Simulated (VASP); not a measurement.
# Ti5Si5N9 in VASP: further runs, part 2 of 2

VASP 6.6.1.

**5. Single point, PBE**

File INCAR:

```
SYSTEM = Ti5Si5N9
PREC = Accurate
ENCUT = 520
EDIFF = 1E-6
ISMEAR = -1
SIGMA = 0.1379
LREAL = .False.
LASPH = .True.
NELM = 120
ALGO = Normal
ISIF = 2
LWAVE = .False.
LCHARG = .False.
GGA = PE
ISYM = 0
NBANDS = 78
GGA_COMPAT = .False.
```

File KPOINTS:

```
Automatic mesh
0
Gamma
  1 1 1
  0.25 0.25 0.25
```

File POSCAR:

```
Ti5Si5N9
1.0
    5.9143680000     -0.2051940000     -0.0468620000
   -0.2051940000      6.3478560000     -0.1856430000
   -0.0468620000     -0.1856430000      5.7914060000
Ti N Si
5 9 5
Direct
    0.5991144024      0.8576200600      0.6555537394
    0.8081229269      0.2805770025      0.1895920288
    0.7854277343      0.6906669154      0.1217393829
    0.4026413682      0.3406445032      0.7409418106
    0.9029035548      0.5598245538      0.6497215661
    0.0968958302      0.0609645502      0.2284801608
    0.9868522807      0.5403160505      0.3143685254
    0.6761098411      0.1344687125      0.4917467424
    0.9216902443      0.8788202518      0.6285187183
    0.4404135821      0.3063970675      0.1902427722
    0.6131752235      0.5535545257      0.8497898680
    0.0662467367      0.2376335392      0.7603090610
    0.4233111236      0.7571900695      0.2199416242
    0.6979659230      1.0189340196     -0.0212288610
   -0.0066155823      0.9796911458      0.9375456986
    0.9988037306      0.1192345979      0.4996500002
    0.3121789004      0.5163201686      0.3415794977
    0.2996278687      0.7383646902      0.9080379440
    0.4105811560      0.0413633291      0.2296432795
```

Command:

```bash
cat potpaw_PBE.64/Ti_sv/POTCAR potpaw_PBE.64/N/POTCAR potpaw_PBE.64/Si/POTCAR > POTCAR
mpirun -np 1 vasp_std > vasp.out
```

Run time: 48 s. Hardware: 1 thread of Intel Xeon 8481C, shared host; peak memory 0.31 GiB.

It converged, with:

- Free energy: -150.0568 eV
- Pressure: 0.1 GPa
- Largest force: 4.188 eV/Å
- Band gap on the k mesh: zero (an odd number of electrons rules out a gap without spin polarisation)

Forces on the atoms (eV/Å):
```
Ti  -0.847  1.804 -0.157
Ti  -2.186 -0.758 -0.379
Ti  -1.269  1.153  1.314
Ti  -0.062 -0.975 -0.325
Ti   0.634 -0.871  0.547
N   -0.428 -0.001  0.133
N    1.949 -0.783 -0.500
N   -0.925  0.894 -1.406
N    1.804 -1.579 -0.321
N    0.130  2.248 -1.632
N    2.686  1.157  0.278
N    1.305  1.550  1.459
N    0.188 -0.381  0.012
N   -0.312 -1.009  0.848
Si   0.712  1.160 -2.303
Si  -2.466 -3.003  1.561
Si  -0.713  0.288 -0.079
Si  -1.111 -1.266  0.802
Si   0.912  0.372  0.145
```

Stress tensor (GPa, compression positive):
```
-4.35  3.55  1.77
 3.55  2.28  0.70
 1.77  0.70  2.44
```

Levels at points of the mesh, in eV from the Fermi level:
```
           k point  band 60  band 61  band 62  band 63  band 64  band 65
(0.25, 0.25, 0.25)    -0.94    -0.48    -0.30     0.03     0.28     0.36
```

Caveat: the k points lie up to 1.09 Å⁻¹ apart, too coarse for converged energies and pressures of a metal; the atoms stand as in a frame of molecular dynamics; an odd number of electrons without spin polarisation forces a metal; a magnetic or distorted state may lie lower.

**6. Single point, PBE**

File INCAR:

```
PREC     = Accurate       # precision mode
ENCUT    = 520            # plane-wave cutoff, eV
EDIFF    = 1E-6           # SCF threshold, eV
ISMEAR   = -1             # smearing method
SIGMA    = 0.3447         # smearing width, eV
LREAL    = False          # projectors in reciprocal space
LASPH    = True           # aspherical terms in the spheres
NELM     = 120            # most SCF steps
ALGO     = Normal         # electronic algorithm
ISIF     = 2              # what is computed and relaxed
LWAVE    = False          # write WAVECAR
LCHARG   = False          # write CHGCAR
GGA      = PE             # functional
ISYM     = 0            
NBANDS   = 78             # bands
GGA_COMPAT= False
```

KPOINTS is that of step 5.

File POSCAR:

```
Ti5Si5N9
1.0
    5.9143680000     -0.2051940000     -0.0468620000
   -0.2051940000      6.3478560000     -0.1856430000
   -0.0468620000     -0.1856430000      5.7914060000
Ti N Si
5 9 5
Direct
    0.4780274036      0.8247377229      0.7102715826
    0.9628362898      0.2506959906      1.1182798080
    0.8991444549      0.8382003172      0.5092509019
    0.3510768245      0.3547603916     -0.1150648140
    0.6123078056      0.3514458713      0.4235650953
    0.4978013977      0.1525568472      0.5953418013
    0.8978968552      0.5505266159      1.3595806709
   -0.1686668863      0.1495641009      0.4822309921
    0.0477954178      0.9791888218      0.2641376445
    0.5972606458      0.1991741894      0.0868913563
    0.4374232643      0.5489729012      0.6041827331
    0.1462874673      0.1074514519      0.8814716035
    0.3215494357      0.7136042869      0.0200882291
    0.9148063144      0.7713468228      0.8094287970
    0.0922715243      0.8645267362      0.9997450300
    0.1612977185      0.1511601714      0.4791921964
    0.2321011660      0.6022841415      0.3153646213
    0.9652557570      0.4996417424      0.6980340883
    0.5353915448      0.9202440633      0.2474085545
```

Potentials or basis: VASP PAW PBE potentials, release 64 (Ti_sv, N, Si).

Command:

```bash
cat potpaw_PBE.64/Ti_sv/POTCAR potpaw_PBE.64/N/POTCAR potpaw_PBE.64/Si/POTCAR > POTCAR
mpirun -np 1 vasp_std > vasp.out
```

Run time: 55 s. Hardware: 1 thread of Intel Xeon 8481C, shared host; peak memory 0.31 GiB.

Results (log left out):

```yaml
Free_energy: -146.1712 eV
Pressure: 12.7 GPa
Largest_force: 6.257 eV/Å
Band_gap_on_the_k_mesh: zero (an odd number of electrons rules out a gap without spin polarisation)
```

Forces in eV/Å, atoms in the order of the input:
```
Ti  -0.329  1.857  0.612
Ti  -2.245  1.374  0.677
Ti  -1.408  1.097 -2.282
Ti   2.281  0.456 -0.338
Ti  -0.104  1.863 -3.150
N   -4.444 -3.334  1.497
N    1.880 -0.376  0.547
N    2.258  0.468  1.352
N    1.633 -1.385 -3.469
N   -0.329 -1.147  0.859
N   -0.459  0.085 -0.687
N    0.361  0.244 -0.305
N    1.099 -0.300  0.978
N   -4.457 -4.345 -0.639
Si   2.782  3.142  1.168
Si   1.004  1.608  2.845
Si   0.219 -1.317  0.658
Si  -0.392 -1.310  0.570
Si   0.650  1.321 -0.894
```

Stress tensor (GPa, compression positive):
```
12.02  1.39 -4.92
 1.39 16.05 -0.25
-4.92 -0.25  9.94
```

Levels at points of the mesh, in eV from the Fermi level:
| k point | band 58 | band 59 | band 60 | band 61 | band 62 | band 63 | band 64 | band 65 | band 66 | band 67 |
| --- | --- | --- | --- | --- | --- | --- | --- | --- | --- | --- |
| (0.25, 0.25, 0.25) | -1.89 | -1.36 | -0.97 | -0.34 | -0.13 | 0.04 | 0.29 | 0.35 | 0.76 | 1.10 |

Caveat: the k points lie up to 1.09 Å⁻¹ apart, too coarse for converged energies and pressures of a metal; the atoms stand as in a frame of molecular dynamics; so wide a smearing shifts energies and pressures; an odd number of electrons without spin polarisation forces a metal; a magnetic or distorted state may lie lower.

**7. Overview**

| cell | smearing | gap on the mesh (eV) | pressure (GPa) | largest force (eV/Å) |
| --- | --- | --- | --- | --- |
| as given, atomic positions A | fermi-dirac 0.2482 eV | none | 8.3 | 11.35 |
| as given, atomic positions B | fermi-dirac 0.2482 eV | none | 8.4 | 6.08 |
| as given, atomic positions C | fermi-dirac 0.2482 eV | none | -1.2 | 3.83 |
| as given, atomic positions D | fermi-dirac 0.1379 eV | none | 0.1 | 4.19 |
| as given, atomic positions E | fermi-dirac 0.3447 eV | none | 12.7 | 6.26 |

Alike in all rows: task single point; level PBE; potentials or basis VASP PAW PBE potentials, release 64 (Ti_sv, N, Si); no spin polarisation; k mesh 1 × 1 × 1, shifted; cutoff (eV) 520.

Caveats: all runs use coarse meshes; the atoms stand as in a frame of molecular dynamics; an odd number of electrons without spin polarisation forces a metal; a magnetic or distorted state may lie lower; so wide a smearing shifts energies and pressures (at least some runs).

Total energies depend on the potentials used, so only differences within one code and one set of settings carry meaning.
